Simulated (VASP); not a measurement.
# Gd2Te2As (I4/mmm) in VASP: single point with PBE+U

Aim: the single point of Gd2Te2As with PBE+U.

Program: VASP 6.6.1. These are calculated values, not measurements. Logs are shortened: lines on timing, memory, paths and dates and some standing lists are left out, and cuts for length are marked.

### Step 1. The cell of the first run

Symmetry: I4/mmm, No. 139, tetragonal system. The conventional cell has a = 4.333 Å, b = 4.333 Å, c = 15.660 Å, α = 90.00°, β = 90.00°, γ = 90.00°. Gd (site symmetry 4mm) has 4 Te at 3.17 Å and 1 Gd at 3.20 Å and 4 As at 3.46 Å within 4.2 Å. Within 4.5 Å of As (site symmetry 4/mmm) lie 8 Gd at 3.46 Å and 4 As at 4.33 Å and 8 Te at 4.47 Å. Te (site symmetry -4m2) has 4 Te at 3.06 Å and 4 Gd at 3.17 Å within 4.0 Å.

### Step 2. Single point, PBE+U, collinear spin, ferromagnetic start

Input file INCAR:

```
PREC     = Accurate       # precision mode
ENCUT    = 520            # plane-wave cutoff, eV
EDIFF    = 1E-6           # SCF threshold, eV
ISMEAR   = -1             # smearing method
SIGMA    = 0.1            # smearing width, eV
LREAL    = F              # projectors in reciprocal space
LASPH    = T              # aspherical terms in the spheres
NELM     = 150            # most SCF steps
ALGO     = Normal         # electronic algorithm
ISIF     = 2              # what is computed and relaxed
LWAVE    = F              # write WAVECAR
LCHARG   = F              # write CHGCAR
ISPIN    = 2              # spin polarisation
MAGMOM   = 7 7 0 0 0      # initial moments
LORBIT   = 11             # projections on sites
LMAXMIX  = 6              # l up to which the mixer works
LDAU     = T              # DFT+U
LDAUTYPE = 2            
LDAUL    = 3 -1 -1        # shell
LDAUU    = 7.8 0 0        # U, eV
LDAUJ    = 0 0 0        
LDAUPRINT= 1            
GGA      = PE             # functional
NBANDS   = 38             # bands
KPAR     = 4
```

Input file KPOINTS:

```
regular mesh
0
Gamma
  10 10 10
```

Input file POSCAR:

```
Gd2Te2As
1.0
   -2.1667131959      2.1667131959      7.8298573502
    2.1667131959     -2.1667131959      7.8298573502
    2.1667131959      2.1667131959     -7.8298573502
Gd As Te
2 1 2
Direct
    0.6020723433      0.6020723433      0.0000000000
    0.3979276567      0.3979276567      0.0000000000
    0.0000000000      0.0000000000      0.0000000000
    0.7500000000      0.2500000000      0.5000000000
    0.2500000000      0.7500000000      0.5000000000
```

Potentials or basis: VASP PAW PBE potentials, release 64 (Gd, As, Te).

Launch:

```bash
$ cat potpaw_PBE.64/Gd/POTCAR potpaw_PBE.64/As/POTCAR potpaw_PBE.64/Te/POTCAR > POTCAR
$ mpirun -np 4 vasp_std > vasp.out
```

OUTCAR:

```text
PREC = Accurate
   ENCUT = 520
   EDIFF = 1E-6
   ISMEAR = -1
   LREAL = F
   LASPH = T
   NELM = 150
   ISIF = 2
   ISPIN = 2
   LORBIT = 11
   GGA = PE

 ion  position               nearest neighbor table
   1  0.602  0.602  0.000-   5 3.17   4 3.17   4 3.17   5 3.17   2 3.20
   2  0.398  0.398  0.000-   4 3.17   5 3.17   5 3.17   4 3.17   1 3.20
   3  0.000  0.000  0.000-
   4  0.750  0.250  0.500-   5 3.06   5 3.06   5 3.06   5 3.06   2 3.17   1 3.17   1 3.17   2 3.17

   5  0.250  0.750  0.500-   4 3.06   4 3.06   4 3.06   4 3.06   2 3.17   1 3.17   1 3.17   2 3.17

  LATTYP: Found a body centered tetragonal cell.
 ALAT       =     4.3334263918
 C/A-ratio  =     3.6137027111

  Lattice vectors:

 A1 = (  -2.1667131959,   2.1667131959,   7.8298573502)
 A2 = (   2.1667131959,  -2.1667131959,   7.8298573502)
 A3 = (   2.1667131959,   2.1667131959,  -7.8298573502)

Analysis of symmetry for initial positions (statically):
=====================================================================
 Subroutine PRICEL returns:
 Original cell was already a primitive cell.

 Routine SETGRP: Setting up the symmetry group for a
 body centered tetragonal supercell.

 Subroutine GETGRP returns: Found 16 space group operations
 (whereof 16 operations were pure point group operations)
 out of a pool of 16 trial point group operations.

The static configuration has the point symmetry D_4h.

Analysis of symmetry for dynamics (positions and initial velocities):
=====================================================================
 Subroutine PRICEL returns:
 Original cell was already a primitive cell.

 Routine SETGRP: Setting up the symmetry group for a
 body centered tetragonal supercell.

 Subroutine GETGRP returns: Found 16 space group operations
 (whereof 16 operations were pure point group operations)
 out of a pool of 16 trial point group operations.

The dynamic configuration has the point symmetry D_4h.

Analysis of structural, dynamic, and magnetic symmetry:
=====================================================================
 Subroutine PRICEL returns:
 Original cell was already a primitive cell.

 Routine SETGRP: Setting up the symmetry group for a
 body centered tetragonal supercell.

 Subroutine GETGRP returns: Found 16 space group operations
 (whereof 16 operations were pure point group operations)
 out of a pool of 16 trial point group operations.

The overall configuration has the point symmetry D_4h.

 Subroutine INISYM returns: Found 16 space group operations
 (whereof 16 operations are pure point group operations),
 and found     1 'primitive' translations

----------------------------------------------------------------------------------------

                                     Primitive cell

  volume of cell :     147.0336

  direct lattice vectors                    reciprocal lattice vectors
    -2.166713196  2.166713196  7.829857350     0.000000000  0.230764275  0.063858124
     2.166713196 -2.166713196  7.829857350     0.230764275  0.000000000  0.063858124
     2.166713196  2.166713196 -7.829857350     0.230764275  0.230764275  0.000000000
[... 166 lines left out ...]
  o =  0.9912  v = -0.0000  0.0000 -0.0000 -0.0000  0.8200 -0.0000 -0.5723  0.0000  0.0000  0.0000  0.0000  0.0000  0.0000  0.0000      0.0000  0.0000  0.0000  0.0000  0.0000  0.0000  0.0000  0.0000  0.0000  0.0000  0.0000  0.0000  0.0000  0.0000
  o =  0.9915  v =  0.0000 -1.0000 -0.0000  0.0000  0.0000  0.0000  0.0000  0.0000  0.0000  0.0000  0.0000  0.0000  0.0000  0.0000      0.0000  0.0000  0.0000  0.0000  0.0000  0.0000  0.0000  0.0000  0.0000  0.0000  0.0000  0.0000  0.0000  0.0000
  o =  0.9915  v =  0.8200  0.0000 -0.5723 -0.0000 -0.0000  0.0000 -0.0000  0.0000  0.0000  0.0000  0.0000  0.0000  0.0000  0.0000      0.0000  0.0000  0.0000  0.0000  0.0000  0.0000  0.0000  0.0000  0.0000  0.0000  0.0000  0.0000  0.0000  0.0000
  o =  0.9915  v = -0.0000 -0.0000  0.0000  0.0000 -0.5723  0.0000 -0.8200  0.0000  0.0000  0.0000  0.0000  0.0000  0.0000  0.0000      0.0000  0.0000  0.0000  0.0000  0.0000  0.0000  0.0000  0.0000  0.0000  0.0000  0.0000  0.0000  0.0000  0.0000
  o =  0.9921  v = -0.0000  0.0000  0.0000 -0.0000  0.0000  1.0000  0.0000  0.0000  0.0000  0.0000  0.0000  0.0000  0.0000  0.0000      0.0000  0.0000  0.0000  0.0000  0.0000  0.0000  0.0000  0.0000  0.0000  0.0000  0.0000  0.0000  0.0000  0.0000

atom =   2  type =  1  l = 3

 onsite density matrix

spin component  1

  0.9914 -0.0000 -0.0002 -0.0000  0.0000 -0.0000 -0.0000
 -0.0000  0.9915 -0.0000 -0.0000 -0.0000  0.0000  0.0000
 -0.0002 -0.0000  0.9913  0.0000 -0.0000  0.0000  0.0000
 -0.0000 -0.0000  0.0000  0.9908 -0.0000  0.0000  0.0000
  0.0000 -0.0000 -0.0000 -0.0000  0.9913 -0.0000  0.0002
 -0.0000  0.0000  0.0000  0.0000 -0.0000  0.9921 -0.0000
 -0.0000  0.0000  0.0000  0.0000  0.0002 -0.0000  0.9914

spin component  2

  0.0014 -0.0000 -0.0005  0.0000 -0.0000 -0.0000 -0.0000
 -0.0000  0.0023  0.0000 -0.0000  0.0000  0.0000  0.0000
 -0.0005  0.0000  0.0026  0.0000  0.0000 -0.0000 -0.0000
  0.0000 -0.0000  0.0000  0.0012  0.0000 -0.0000 -0.0000
 -0.0000  0.0000  0.0000  0.0000  0.0026 -0.0000  0.0005
 -0.0000  0.0000 -0.0000 -0.0000 -0.0000  0.0042  0.0000
 -0.0000  0.0000 -0.0000 -0.0000  0.0005  0.0000  0.0014

 occupancies and eigenvectors

  o =  0.0012  v =  0.0000  0.0000  0.0000  0.0000  0.0000  0.0000  0.0000  0.0000  0.0000 -0.0000 -0.0000 -0.3070 -0.0000  0.9517      0.0000  0.0000  0.0000  0.0000  0.0000  0.0000  0.0000  0.0000  0.0000  0.0000  0.0000  0.0000  0.0000  0.0000
  o =  0.0012  v =  0.0000  0.0000  0.0000  0.0000  0.0000  0.0000  0.0000 -0.9517  0.0000 -0.3070  0.0000 -0.0000 -0.0000 -0.0000      0.0000  0.0000  0.0000  0.0000  0.0000  0.0000  0.0000  0.0000  0.0000  0.0000  0.0000  0.0000  0.0000  0.0000
  o =  0.0012  v =  0.0000  0.0000  0.0000  0.0000  0.0000  0.0000  0.0000  0.0000 -0.0000 -0.0000 -1.0000  0.0000 -0.0000 -0.0000      0.0000  0.0000  0.0000  0.0000  0.0000  0.0000  0.0000  0.0000  0.0000  0.0000  0.0000  0.0000  0.0000  0.0000
  o =  0.0023  v =  0.0000  0.0000  0.0000  0.0000  0.0000  0.0000  0.0000  0.0000  1.0000  0.0000 -0.0000 -0.0000  0.0000 -0.0000      0.0000  0.0000  0.0000  0.0000  0.0000  0.0000  0.0000  0.0000  0.0000  0.0000  0.0000  0.0000  0.0000  0.0000
  o =  0.0028  v =  0.0000  0.0000  0.0000  0.0000  0.0000  0.0000  0.0000  0.0000  0.0000 -0.0000 -0.0000  0.9517  0.0000  0.3070      0.0000  0.0000  0.0000  0.0000  0.0000  0.0000  0.0000  0.0000  0.0000  0.0000  0.0000  0.0000  0.0000  0.0000
  o =  0.0028  v =  0.0000  0.0000  0.0000  0.0000  0.0000  0.0000  0.0000  0.3070  0.0000 -0.9517  0.0000 -0.0000 -0.0000 -0.0000      0.0000  0.0000  0.0000  0.0000  0.0000  0.0000  0.0000  0.0000  0.0000  0.0000  0.0000  0.0000  0.0000  0.0000
  o =  0.0042  v =  0.0000  0.0000  0.0000  0.0000  0.0000  0.0000  0.0000  0.0000  0.0000  0.0000  0.0000  0.0000 -1.0000  0.0000      0.0000  0.0000  0.0000  0.0000  0.0000  0.0000  0.0000  0.0000  0.0000  0.0000  0.0000  0.0000  0.0000  0.0000
  o =  0.9908  v = -0.0000 -0.0000 -0.0000 -1.0000  0.0000  0.0000 -0.0000  0.0000  0.0000  0.0000  0.0000  0.0000  0.0000  0.0000      0.0000  0.0000  0.0000  0.0000  0.0000  0.0000  0.0000  0.0000  0.0000  0.0000  0.0000  0.0000  0.0000  0.0000
  o =  0.9912  v =  0.0001  0.0000  0.0002  0.0000  0.8200  0.0000 -0.5723  0.0000  0.0000  0.0000  0.0000  0.0000  0.0000  0.0000      0.0000  0.0000  0.0000  0.0000  0.0000  0.0000  0.0000  0.0000  0.0000  0.0000  0.0000  0.0000  0.0000  0.0000
  o =  0.9912  v = -0.5723 -0.0000 -0.8200  0.0000  0.0002  0.0000 -0.0001  0.0000  0.0000  0.0000  0.0000  0.0000  0.0000  0.0000      0.0000  0.0000  0.0000  0.0000  0.0000  0.0000  0.0000  0.0000  0.0000  0.0000  0.0000  0.0000  0.0000  0.0000
  o =  0.9915  v =  0.0000 -1.0000 -0.0000  0.0000 -0.0000  0.0000 -0.0000  0.0000  0.0000  0.0000  0.0000  0.0000  0.0000  0.0000      0.0000  0.0000  0.0000  0.0000  0.0000  0.0000  0.0000  0.0000  0.0000  0.0000  0.0000  0.0000  0.0000  0.0000
  o =  0.9915  v = -0.0000  0.0000  0.0000 -0.0000 -0.5723 -0.0000 -0.8200  0.0000  0.0000  0.0000  0.0000  0.0000  0.0000  0.0000      0.0000  0.0000  0.0000  0.0000  0.0000  0.0000  0.0000  0.0000  0.0000  0.0000  0.0000  0.0000  0.0000  0.0000
  o =  0.9915  v =  0.8200  0.0000 -0.5723 -0.0000 -0.0000  0.0000 -0.0000  0.0000  0.0000  0.0000  0.0000  0.0000  0.0000  0.0000      0.0000  0.0000  0.0000  0.0000  0.0000  0.0000  0.0000  0.0000  0.0000  0.0000  0.0000  0.0000  0.0000  0.0000
  o =  0.9921  v = -0.0000  0.0000  0.0000  0.0000 -0.0000  1.0000 -0.0000  0.0000  0.0000  0.0000  0.0000  0.0000  0.0000  0.0000      0.0000  0.0000  0.0000  0.0000  0.0000  0.0000  0.0000  0.0000  0.0000  0.0000  0.0000  0.0000  0.0000  0.0000

 number of electron      53.0000005 magnetization      14.7541936

 Free energy of the ion-electron system (eV)
  ---------------------------------------------------
  ext. energy  EPLUGINS =         0.00000000
  ---------------------------------------------------
  free energy    TOTEN  =       -37.06490222 eV

  energy without entropy =      -37.01069575  energy(sigma->0) =      -37.03779899

 E-fermi :   5.6324     XC(G=0):  -9.8097

 val. band max:        5.6298797007   @ k =  -0.3000   0.1000  -0.0000
 cond. band min:       5.6326759318   @ k =  -0.2000  -0.3000   0.2000
 fundamental gap:      0.0027962311
 Fermi energy:         5.6323712254

 spin component 1

 k-point     1 :       0.0000    0.0000    0.0000
  band No.  band energies     occupation
      1     -40.7847      1.00000
      2     -40.7408      1.00000
      3     -18.4115      1.00000
      4     -18.0891      1.00000
      5     -18.0891      1.00000
      6     -18.0332      1.00000
[... 1961 lines left out ...]
     37       9.0127      0.00000
     38       9.0353      0.00000

 [... further k-points ...]
[... 5 lines left out ...]
  --------------------------------------------------------------------------------------
  -------------------------------------------------------------------------------------
  Total        0.0774896      0.0774896      0.0826630      0.0000000     -0.0000000      0.0000000
  in kB        0.8443784      0.8443784      0.9007519      0.0000000     -0.0000000      0.0000000
  external PRESSURE =       0.8631695 kB  Pullay stress =       0.0000000 kB

 VOLUME and BASIS-vectors are now :
 -----------------------------------------------------------------------------
  energy-cutoff  :      520.00
  volume of cell :      147.03
      direct lattice vectors                 reciprocal lattice vectors
    -2.166713196  2.166713196  7.829857350     0.000000000  0.230764275  0.063858124
     2.166713196 -2.166713196  7.829857350     0.230764275  0.000000000  0.063858124
     2.166713196  2.166713196 -7.829857350     0.230764275  0.230764275  0.000000000

 POSITION                                       TOTAL-FORCE (eV/Angst)
 -----------------------------------------------------------------------------------
      0.00000      0.00000      9.42828        -0.000000     -0.000000      0.010661
      0.00000      0.00000      6.23143         0.000000      0.000000     -0.010661
      0.00000      0.00000      0.00000        -0.000000     -0.000000      0.000000
      0.00000      2.16671      3.91493        -0.000000     -0.000000      0.000000
      2.16671      0.00000      3.91493        -0.000000     -0.000000      0.000000
 -----------------------------------------------------------------------------------
    total drift:                               -0.000000      0.000000     -0.000000

  FREE ENERGIE OF THE ION-ELECTRON SYSTEM (eV)
  ---------------------------------------------------
  free  energy   TOTEN  =       -37.0649022245 eV

  energy  without entropy=      -37.0106957470  energy(sigma->0) =      -37.03779899

 total charge

# of ion       s       p       d       f       tot
--------------------------------------------------
    1        2.028   5.592   0.574   6.950  15.144
    2        2.028   5.592   0.574   6.950  15.144
    3        1.221   1.431   0.006   0.000   2.659
    4        1.399   1.981   0.065   0.000   3.445
    5        1.399   1.981   0.065   0.000   3.445
--------------------------------------------------
tot          8.075  16.578   1.284  13.900  39.838

 magnetization (x)

# of ion       s       p       d       f       tot
--------------------------------------------------
    1        0.004  -0.083   0.212   6.919   7.052
    2        0.004  -0.083   0.212   6.919   7.052
    3       -0.002  -0.092   0.002   0.000  -0.092
    4       -0.005  -0.041   0.004   0.000  -0.042
    5       -0.005  -0.041   0.004   0.000  -0.042
--------------------------------------------------
tot         -0.003  -0.340   0.434  13.839  13.929
```

It took 20 min on 4 MPI ranks of Intel Xeon Platinum 8488C (Sapphire Rapids), shared host; peak memory 1.4 GiB.

Results:

* Free energy: -37.0649 eV
* Pressure: 0.1 GPa
* Largest force: 0.011 eV/Å
* Net moment: 14.75 μB per cell
* Site moments: Gd +7.05; As -0.09; Te -0.04 μB
* Valence electrons inside the program's atomic spheres: Gd 15.14; As 2.66; Te 3.44

Forces on the atoms (eV/Å):
```
Gd   0.000  0.000  0.011
Gd   0.000  0.000 -0.011
As   0.000  0.000  0.000
Te   0.000  0.000  0.000
Te   0.000  0.000  0.000
```

Eigenvalues of the final occupation matrices:
```
    site  spin  trace                         eigenvalues
site 1 f     1   6.94  0.99 0.99 0.99 0.99 0.99 0.99 0.99
site 1 f     2   0.02  0.00 0.00 0.00 0.00 0.00 0.00 0.00
site 2 f     1   6.94  0.99 0.99 0.99 0.99 0.99 0.99 0.99
site 2 f     2   0.02  0.00 0.00 0.00 0.00 0.00 0.00 0.00
```

Caveat: spin-orbit coupling is left out, which moves the levels of the heavy elements.
